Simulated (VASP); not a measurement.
Computed with LDA (Ceperley-Alder, Perdew-Zunger), VASP's LDA PAW potentials (set 64) (plane waves; VASP).

The input files of a VASP run:

### KPOINTS
```
Automatic mesh
0
Gamma
15 15 15
0 0 0
```

POSCAR:
```
Cr
1
    2.7889482241     0.0000000000     0.0000000000
    0.0000000000     2.7889482241     0.0000000000
    0.0000000000     0.0000000000     2.7889482241
Cr
2
Direct
  0.0000000000   0.0000000000   0.0000000000
  0.5000000000   0.5000000000   0.5000000000
```

**INCAR**
```
# general
SYSTEM  = Cr
PREC    = Accurate
ENCUT   = 520
LREAL   = .FALSE.
LASPH   = .TRUE.

# electronic loop
EDIFF   = 1E-7
NELM    = 100
ALGO    = Normal
LMAXMIX = 4

# smearing
ISMEAR  = -5

# ions
ISIF    = 2

# output
LWAVE   = .FALSE.
LCHARG  = .TRUE.
LORBIT  = 11
NEDOS   = 601
```

POTCAR, in this order: Cr_pv (LDA.64 set). Program: vasp_std.

What will the output report for the number of irreducible k-points (NKPTS), largest plane-wave count, number of space-group operations, FFT grid (NGX, NGY, NGZ)?

```yaml
number of irreducible k-points (NKPTS): 120
largest_plane_wave_count: 603
number_of_space_group_operations: 48
FFT grid (NGX, NGY, NGZ): 24 × 24 × 24
```

The crystal is bcc Cr in its two-atom cubic cell. It was relaxed first, which changed the volume by -9 %. The run is not spin-polarised, so no magnetic state was tried.
